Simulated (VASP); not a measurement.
These are LDA (Ceperley-Alder, Perdew-Zunger), VASP's LDA PAW potentials (set 64) (plane waves; VASP) values and carry that method's errors.

A VASP calculation is set up with these files.

POSCAR:
```
Pb
1.0
  0.0000000000   2.1675632651   2.1675632651
  2.1675632651   0.0000000000   2.1675632651
  2.1675632651   2.1675632651   0.0000000000
Pb
1
Cart
  0.0000000000   0.0000000000   0.0000000000
```

### KPOINTS
```
Automatic mesh
0
Gamma
14 14 14
0 0 0
```

INCAR:
```
SYSTEM = Pb
PREC = Accurate
ENCUT = 500
EDIFF = 1E-6
NELM = 100
ALGO = Normal
LREAL = .FALSE.
LASPH = .TRUE.
ISMEAR = 1
SIGMA = 0.1
LMAXMIX = 4
LWAVE = .FALSE.
LCHARG = .FALSE.
IBRION = 2
ISIF = 3
NSW = 40
EDIFFG = -0.02
PSTRESS = 450
```

POTCAR, in this order: Pb_d (LDA.64 set). Program: vasp_std.

Unless said otherwise, spin-orbit coupling is left out, though it shifts the bands of the heavy elements here.

Q: Estimate the energy per atom (σ→0), pressure (to be read off PSTRESS, which is in kbar), band gap (on the k-mesh).

A: 
```
Item                                                        Result
------------------------  ----------------------------------------
energy per atom (σ→0)                               -3.382 eV/atom
band gap (on the k-mesh)  none (metal, semimetal or under 0.01 eV)
pressure                                                 45.03 GPa
```

**OSZICAR**
```
...
DAV:   4    -0.342989199629E+01   -0.69499E-01   -0.69480E-01  2732   0.103E+01
DAV:   5    -0.343263860603E+01   -0.27466E-02   -0.27465E-02  2966   0.194E+00    0.123E+00
DAV:   6    -0.339678081327E+01    0.35858E-01   -0.30171E-02  2774   0.419E+00    0.592E-01
DAV:   7    -0.338300352889E+01    0.13777E-01   -0.14806E-02  3557   0.264E+00    0.101E-01
DAV:   8    -0.338189598362E+01    0.11075E-02   -0.65668E-04  2856   0.549E-01    0.829E-03
DAV:   9    -0.338189531355E+01    0.67007E-06   -0.12505E-05  3134   0.696E-02    0.602E-03
DAV:  10    -0.338189545333E+01   -0.13978E-06   -0.35235E-07  1553   0.827E-03
   1 F= 0.23387795E+01 E0= 0.23388889E+01  d E =0.233878E+01
```

The compound is Pb in the fcc structure. It was relaxed first under an external pressure of 45 GPa. F and E0 in the last line of OSZICAR therefore include the pressure-volume term (they are enthalpies), while the energy per atom in the table leaves it out.
